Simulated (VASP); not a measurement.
# TeRu (P-6m2) in VASP: a series of runs, part 2 of 2

VASP 6.6.1. Earlier steps stand in the parts before.

## Step 3: Single point, LDA+U, collinear spin, antiferromagnetic start

INCAR reads:

```
SYSTEM = TeRu
PREC = Accurate
ENCUT = 520
EDIFF = 1E-7
ISMEAR = 0
SIGMA = 0.05
LREAL = .False.
LASPH = .True.
NELM = 60
ALGO = Normal
ISIF = 2
LWAVE = .False.
LCHARG = .False.
ISPIN = 2
MAGMOM = 1 -1 0 0
LORBIT = 11
LMAXMIX = 4
LDAU = .True.
LDAUTYPE = 2
LDAUL = 2 -1
LDAUU = 2 0
LDAUJ = 0 0
LDAUPRINT = 1
GGA = CA
NBANDS = 32
```

KPOINTS reads:

```
Automatic mesh
0
Gamma
  5 3 5
  0 0 0
```

POSCAR reads:

```
TeRu
1.0
    1.8975414400      3.2866381900      0.0000000000
   -5.6926243400      3.2866381900      0.0000000000
    0.0000000000      0.0000000000      3.7038128800
Ru Te
2 2
Direct
    0.0000000000      0.0000000000      0.0000000000
    0.5000000000      0.5000000000      0.0000000000
    0.5000000000      0.8333333333      0.5000000000
    0.0000000000      0.3333333333      0.5000000000
```

Potentials or basis: VASP PAW LDA potentials, release 64 (Ru_pv, Te).

Launch:

```sh
cat potpaw_LDA.64/Ru_pv/POTCAR potpaw_LDA.64/Te/POTCAR > POTCAR
mpirun -np 1 vasp_std > vasp.out
```

OUTCAR:

```text
SYSTEM = TeRu
   PREC = Accurate
   ENCUT = 520
   EDIFF = 1E-7
   ISMEAR = 0
   LREAL = .False.
   LASPH = .True.
   NELM = 60
   ISIF = 2
   ISPIN = 2
   LORBIT = 11
   GGA = CA

 ion  position               nearest neighbor table
   1  0.000  0.000  0.000-   3 2.87   3 2.87   3 2.87   3 2.87   4 2.87   4 2.87
   2  0.500  0.500  0.000-   4 2.87   4 2.87   4 2.87   4 2.87   3 2.87   3 2.87
   3  0.500  0.833  0.500-   1 2.87   1 2.87   1 2.87   1 2.87   2 2.87   2 2.87
   4  0.000  0.333  0.500-   2 2.87   2 2.87   2 2.87   2 2.87   1 2.87   1 2.87

  LATTYP: Found a simple orthorhombic cell.
 ALAT       =     3.7038128800
 B/A-ratio  =     1.0246421751
 C/A-ratio  =     1.7747323098

  Lattice vectors:

 A1 = (   0.0000000000,   0.0000000000,   3.7038128800)
 A2 = (   1.8975414400,   3.2866381900,   0.0000000000)
 A3 = (  -5.6926243400,   3.2866381900,   0.0000000000)

Analysis of symmetry for initial positions (statically):
=====================================================================
 Subroutine PRICEL returns following result:

  LATTYP: Found a hexagonal cell.
 ALAT       =     3.7950828856
 C/A-ratio  =     0.9759504579
[... 12 lines left out ...]
 Subroutine GETGRP returns: Found  4 space group operations
 (whereof  4 operations were pure point group operations)
 out of a pool of  8 trial point group operations.

The static configuration has the point symmetry C_2v.

Analysis of symmetry for dynamics (positions and initial velocities):
=====================================================================
 Subroutine PRICEL returns following result:

  LATTYP: Found a hexagonal cell.
 ALAT       =     3.7950828856
 C/A-ratio  =     0.9759504579
[... 12 lines left out ...]
 Subroutine GETGRP returns: Found  4 space group operations
 (whereof  4 operations were pure point group operations)
 out of a pool of  8 trial point group operations.

The dynamic configuration has the point symmetry C_2v.

Analysis of structural, dynamic, and magnetic symmetry:
=====================================================================
 Subroutine PRICEL returns following result:

  LATTYP: Found a hexagonal cell.
 ALAT       =     3.7950828856
 C/A-ratio  =     0.9759504579
[... 12 lines left out ...]
 Subroutine GETGRP returns: Found  4 space group operations
 (whereof  4 operations were pure point group operations)
 out of a pool of  8 trial point group operations.

The overall configuration has the point symmetry C_2v.

 Subroutine INISYM returns: Found  4 space group operations
 (whereof  4 operations are pure point group operations),
 and found     2 'primitive' translations

----------------------------------------------------------------------------------------

                                     Primitive cell

  volume of cell :      46.1979

  direct lattice vectors                    reciprocal lattice vectors
    -1.897541440 -3.286638190  0.000000000     0.000000000 -0.304262271  0.000000000
     3.795082890  0.000000000  0.000000000     0.263498856 -0.152131135  0.000000000
     0.000000000  0.000000000  3.703812880     0.000000000  0.000000000  0.269992041

[... 170 lines left out ...]
  0.0000  0.0010 -0.0000  0.5039  0.0000
 -0.0019  0.0000 -0.0012  0.0000  0.7114

 occupancies and eigenvectors

  o =  0.4481  v = -0.0000 -0.8660  0.0000 -0.5000  0.0000  0.0000  0.0000  0.0000  0.0000  0.0000      0.0000  0.0000  0.0000  0.0000  0.0000  0.0000  0.0000  0.0000  0.0000  0.0000
  o =  0.4533  v =  0.0000  0.5000 -0.0000 -0.8660 -0.0000  0.0000  0.0000  0.0000  0.0000  0.0000      0.0000  0.0000  0.0000  0.0000  0.0000  0.0000  0.0000  0.0000  0.0000  0.0000
  o =  0.5034  v =  0.0000  0.0000  0.0000  0.0000  0.0000  0.0000  0.5000 -0.0000 -0.8660  0.0000      0.0000  0.0000  0.0000  0.0000  0.0000  0.0000  0.0000  0.0000  0.0000  0.0000
  o =  0.5057  v =  0.0000  0.0000  0.0000  0.0000  0.0000 -0.0000  0.8660 -0.0000  0.5000 -0.0000      0.0000  0.0000  0.0000  0.0000  0.0000  0.0000  0.0000  0.0000  0.0000  0.0000
  o =  0.6154  v = -0.8651  0.0000  0.0466 -0.0000  0.4995  0.0000  0.0000  0.0000  0.0000  0.0000      0.0000  0.0000  0.0000  0.0000  0.0000  0.0000  0.0000  0.0000  0.0000  0.0000
  o =  0.6349  v =  0.5000  0.0000 -0.0000  0.0000  0.8660  0.0000  0.0000  0.0000  0.0000  0.0000      0.0000  0.0000  0.0000  0.0000  0.0000  0.0000  0.0000  0.0000  0.0000  0.0000
  o =  0.7103  v =  0.0000  0.0000  0.0000  0.0000  0.0000  0.5000  0.0000 -0.0000  0.0000  0.8660      0.0000  0.0000  0.0000  0.0000  0.0000  0.0000  0.0000  0.0000  0.0000  0.0000
  o =  0.7146  v =  0.0000  0.0000  0.0000  0.0000  0.0000  0.8657 -0.0000 -0.0257 -0.0000 -0.4998      0.0000  0.0000  0.0000  0.0000  0.0000  0.0000  0.0000  0.0000  0.0000  0.0000
  o =  0.8045  v = -0.0403 -0.0000 -0.9989  0.0000  0.0233  0.0000  0.0000  0.0000  0.0000  0.0000      0.0000  0.0000  0.0000  0.0000  0.0000  0.0000  0.0000  0.0000  0.0000  0.0000
  o =  0.8104  v =  0.0000  0.0000  0.0000  0.0000  0.0000 -0.0223 -0.0000 -0.9997 -0.0000  0.0129      0.0000  0.0000  0.0000  0.0000  0.0000  0.0000  0.0000  0.0000  0.0000  0.0000

 number of electron      39.9999997 magnetization       0.0000000

 Free energy of the ion-electron system (eV)
  ---------------------------------------------------
  ext. energy  EPLUGINS =         0.00000000
  ---------------------------------------------------
  free energy    TOTEN  =       -21.54787972 eV

  energy without entropy =      -21.54408548  energy(sigma->0) =      -21.54598260

 E-fermi :   8.0410     XC(G=0): -11.1111

 val. band max:        7.9605175321   @ k =   0.4000   0.0000   0.2000
 cond. band min:       8.0471912179   @ k =   0.4000   0.0000   0.2000
 fundamental gap:      0.0866736859
 Fermi energy:         8.0409749245

 spin component 1

 k-point     1 :       0.0000    0.0000    0.0000
  band No.  band energies     occupation
      1     -33.7205      1.00000
      2     -33.6220      1.00000
      3     -33.5908      1.00000
      4     -33.5710      1.00000
      5     -33.4003      1.00000
      6     -33.3804      1.00000
[... 619 lines left out ...]
     31      17.3730      0.00000
     32      18.9086      0.00000
 Fermi energy:         8.0409749245

 spin component 2

 k-point     1 :       0.0000    0.0000    0.0000
  band No.  band energies     occupation
      1     -33.7205      1.00000
      2     -33.6220      1.00000
      3     -33.5908      1.00000
      4     -33.5710      1.00000
      5     -33.4003      1.00000
      6     -33.3804      1.00000
[... 619 lines left out ...]
     31      17.3730      0.00000
     32      18.9086      0.00000

------------------------ aborting loop because EDIFF is reached ----------------------------------------

  FORCE on cell =-STRESS in cart. coord.  units (eV):
  Direction    XX          YY          ZZ          XY          YZ          ZX
  --------------------------------------------------------------------------------------
  -------------------------------------------------------------------------------------
  Total      -10.1036623    -10.2777623    -14.0803508     -0.1507751      0.0000000      0.0000000
  in kB     -175.2012529   -178.2202125   -244.1585065     -2.6144956      0.0000000      0.0000000
  external PRESSURE =    -199.1933239 kB  Pullay stress =       0.0000000 kB

 VOLUME and BASIS-vectors are now :
 -----------------------------------------------------------------------------
  energy-cutoff  :      520.00
  volume of cell :       92.40
      direct lattice vectors                 reciprocal lattice vectors
     1.897541440  3.286638190  0.000000000     0.131749428  0.228196704  0.000000000
    -5.692624340  3.286638190  0.000000000    -0.131749428  0.076065568  0.000000000
     0.000000000  0.000000000  3.703812880     0.000000000  0.000000000  0.269992041

 POSITION                                       TOTAL-FORCE (eV/Angst)
 -----------------------------------------------------------------------------------
      0.00000      0.00000      0.00000        -0.034598      0.019975     -0.000000
     -1.89754      3.28664      0.00000        -0.034598      0.019975      0.000000
     -3.79508      4.38218      1.85191         0.034598     -0.019975     -0.000000
     -1.89754      1.09555      1.85191         0.034598     -0.019975     -0.000000
 -----------------------------------------------------------------------------------
    total drift:                               -0.000046      0.000027     -0.000000

  FREE ENERGIE OF THE ION-ELECTRON SYSTEM (eV)
  ---------------------------------------------------
  free  energy   TOTEN  =       -21.5478797230 eV

  energy  without entropy=      -21.5440854835  energy(sigma->0) =      -21.54598260

 total charge

# of ion       s       p       d       tot
------------------------------------------
    1        0.216   6.099   6.152  12.467
    2        0.216   6.099   6.152  12.467
    3        1.364   1.843   0.085   3.292
    4        1.364   1.843   0.085   3.292
--------------------------------------------------
tot          3.159  15.885  12.475  31.519

 magnetization (x)

# of ion       s       p       d       tot
------------------------------------------
    1        0.001   0.001   0.287   0.289
    2       -0.001  -0.001  -0.287  -0.289
    3        0.002  -0.007   0.001  -0.004
    4       -0.002   0.007  -0.001   0.004
--------------------------------------------------
tot          0.000   0.000   0.000   0.000
```

It took 2.1 min on 1 thread of AMD EPYC 7R43 (Zen 3), shared host; peak memory 0.18 GiB.

Results:

```yaml
Free_energy: -21.5479 eV
Pressure: -19.9 GPa
Largest_force: 0.040 eV/Å
Band_gap_on_the_k_mesh: none (metal or under the smearing width)
Net_moment: 0.00 μB per cell
Site_moments: Ru +0.29, -0.29; Te -0.00, +0.00 μB
Valence_electrons_inside_the_program's_atomic_spheres: Ru 12.47; Te 3.29
```

Forces on the atoms (eV/Å):
```
Ru  -0.035  0.020  0.000
Ru  -0.035  0.020  0.000
Te   0.035 -0.020  0.000
Te   0.035 -0.020  0.000
```

Eigenvalues of the final occupation matrices:
| site | spin | trace | eigenvalues |
| --- | --- | --- | --- |
| site 1 d | 1 | 3.24 | 0.50 0.51 0.71 0.71 0.81 |
| site 1 d | 2 | 2.96 | 0.45 0.45 0.62 0.63 0.80 |
| site 2 d | 1 | 2.96 | 0.45 0.45 0.62 0.63 0.80 |
| site 2 d | 2 | 3.24 | 0.50 0.51 0.71 0.71 0.81 |

Caveat: the U is typed as a test and isn't derived for this compound. The state reached can hang on the start; a lower one may exist.
